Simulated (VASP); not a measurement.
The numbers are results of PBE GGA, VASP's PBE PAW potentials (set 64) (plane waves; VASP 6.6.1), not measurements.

The input files of a VASP run:

### INCAR
```
# general
SYSTEM  = ZnO(100) slab
PREC    = Normal
ENCUT   = 450
LREAL   = .FALSE.
LASPH   = .TRUE.

# electronic loop
EDIFF   = 1E-6
NELM    = 100
NELMIN  = 4
ALGO    = Normal
LMAXMIX = 4

# smearing
ISMEAR  = 0
SIGMA   = 0.05

# functional
GGA     = PE

# output
LWAVE   = .FALSE.
LCHARG  = .FALSE.
LORBIT  = 11
LVHAR   = .TRUE.

# other
LDIPOL  = .TRUE.
IDIPOL  = 3
DIPOL   = 0.5 0.5 0.5
```

**KPOINTS**
```
Automatic mesh
0
Gamma
4 6 1
0 0 0
```

### POSCAR
```
ZnO(100) slab
26.5624350
  0.1995567634   0.0000000000   0.0000000000
  0.0000000000   0.1237702418   0.0000000000
  0.0000000000   0.0000000000   0.9999999928
Zn O
8 8
direct
  0.0328167067   0.0000000000   0.6652976690
  0.4968287647   0.5000000000   0.6478036140
  0.9997248557   0.5000000000   0.5683611650
  0.4948286183   0.0000000000   0.5377573908
  0.9948286183   0.0000000000   0.4622426092
  0.4997248557   0.5000000000   0.4316388350
  0.9968287647   0.5000000000   0.3521963860
  0.5328167067   0.0000000000   0.3347023310
  0.3792197210   0.0000000000   0.6784923999
  0.8744189223   0.5000000000   0.6421363313
  0.3756295089   0.5000000000   0.5725552112
  0.8745329023   0.0000000000   0.5347221411
  0.3745329023   0.0000000000   0.4652778589
  0.8756295089   0.5000000000   0.4274447888
  0.3744189223   0.5000000000   0.3578636687
  0.8792197210   0.0000000000   0.3215076001
```

POTCAR, in this order: Zn O (PBE.64 set). Program: vasp_std. Read from the step before: WAVECAR.

Output of the run:

**OSZICAR**
```
       N       E                     dE             d eps       ncg     rms          rms(c)
DAV:   1    -0.696327957628E+02   -0.69633E+02   -0.94897E-05  2664   0.160E-01    0.186E-02
DAV:   2    -0.696327892838E+02    0.64790E-05   -0.48555E-05  2806   0.131E-01    0.631E-03
DAV:   3    -0.696327900044E+02   -0.72055E-06   -0.14753E-05  2570   0.285E-02    0.358E-03
DAV:   4    -0.696327899761E+02    0.28245E-07   -0.16665E-06  1302   0.141E-02
   1 F= -.69632790E+02 E0= -.69632790E+02  d E =-.688517E-13
```

File OUTCAR:
```
------------------------ aborting loop because EDIFF is reached ----------------------------------------
  FORCE on cell =-STRESS in cart. coord.  units (eV):
  Direction    XX          YY          ZZ          XY          YZ          ZX
  --------------------------------------------------------------------------------------
  Total        1.3696053      1.5831742     -1.4002228      0.0000000      0.0000000      0.0000000
  in kB        4.7404512      5.4796515     -4.8464236      0.0000000      0.0000000      0.0000000
  external PRESSURE =       1.7912264 kB  Pullay stress =       0.0000000 kB
  volume of cell :      462.90
      direct lattice vectors                 reciprocal lattice vectors
     5.300713556  0.000000000  0.000000000     0.188653846  0.000000000  0.000000000
     0.000000000  3.287639002  0.000000000     0.000000000  0.304169649  0.000000000
     0.000000000  0.000000000 26.562434808     0.000000000  0.000000000  0.037647151
 POSITION                                       TOTAL-FORCE (eV/Angst)
 -----------------------------------------------------------------------------------
      0.17395      0.00000     17.67193         0.006320      0.000000     -0.013235
      2.63355      1.64382     17.20724        -0.000445      0.000000     -0.005451
      5.29926      1.64382     15.09706         0.000701      0.000000      0.011255
      2.62294      0.00000     14.28415        -0.016292      0.000000     -0.005739
      5.27330      0.00000     12.27829        -0.016292      0.000000      0.005739
      2.64890      1.64382     11.46538         0.000701      0.000000     -0.011255
      5.28390      1.64382      9.35519        -0.000445      0.000000      0.005451
      2.82431      0.00000      8.89051         0.006320      0.000000      0.013235
      2.01014      0.00000     18.02241         0.018924      0.000000      0.008778
      4.63504      1.64382     17.05670        -0.010999      0.000000      0.001969
      1.99110      1.64382     15.20846         0.008667      0.000000     -0.008896
      4.63565      0.00000     14.20352        -0.006876      0.000000     -0.006115
      1.98529      0.00000     12.35891        -0.006876      0.000000      0.006115
      4.64146      1.64382     11.35397         0.008667      0.000000      0.008896
      1.98469      1.64382      9.50573        -0.010999      0.000000     -0.001969
      4.66049      0.00000      8.54002         0.018924      0.000000     -0.008778
 -----------------------------------------------------------------------------------
    total drift:                               -0.002494     -0.000000     -0.000398
  FREE ENERGIE OF THE ION-ELECTRON SYSTEM (eV)
  ---------------------------------------------------
  free  energy   TOTEN  =       -69.6327899761 eV

  energy  without entropy=      -69.6327899761  energy(sigma->0) =      -69.63278998

 total charge

# of ion       s       p       d       tot
------------------------------------------
    1        0.505   0.462   9.873  10.841
    2        0.458   0.470   9.895  10.824
    3        0.451   0.457   9.887  10.796
    4        0.448   0.454   9.890  10.792
    5        0.448   0.454   9.890  10.792
    6        0.451   0.457   9.887  10.796
    7        0.458   0.470   9.895  10.824
    8        0.505   0.462   9.873  10.841
    9        1.565   3.426   0.000   4.991
   10        1.562   3.442   0.000   5.004
   11        1.563   3.430   0.000   4.993
   12        1.561   3.440   0.000   5.001
   13        1.561   3.440   0.000   5.001
   14        1.563   3.430   0.000   4.993
   15        1.562   3.442   0.000   5.004
   16        1.565   3.426   0.000   4.991
--------------------------------------------------
tot         16.227  31.163  79.091 126.481
```
(Selected blocks of OUTCAR.)

At this cut-off the stress carries a Pulay error, which pulls relaxed volumes low.

The cell is a thin slab with vacuum, built from ZnO (wurtzite): (100) face.
